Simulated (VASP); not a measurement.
Energy against volume of Mg₂Sn (antifluorite). Level of theory: LDA (Ceperley-Alder, Perdew-Zunger), VASP's LDA PAW potentials (set 64) (plane waves; VASP). Settings: 520 eV cut-off, 10×10×10 Γ-centred mesh, first-order Methfessel-Paxton smearing of 0.10 eV, potentials Mg Sn_d.

| V (Å³/atom) | E (eV/atom) |
|---|---|
| 23.043 | -2.96445 |
| 23.779 | -2.97563 |
| 24.514 | -2.97909 |
| 25.250 | -2.97597 |

Q: Fit these four points and predict the energy of the run at 25.985 Å³/atom.

A: A cubic in V^(−2/3), the third-order Birch-Murnaghan form, passes through the four points with V0 = 24.51 Å³/atom and B0 = 48 GPa, and gives -2.9672 eV/atom there. The run gave -2.9673 eV/atom, -0.0 meV/atom from the fit; all five points give B0 = 48 GPa.

The compound is Mg2Sn in the antifluorite structure. It was relaxed first.
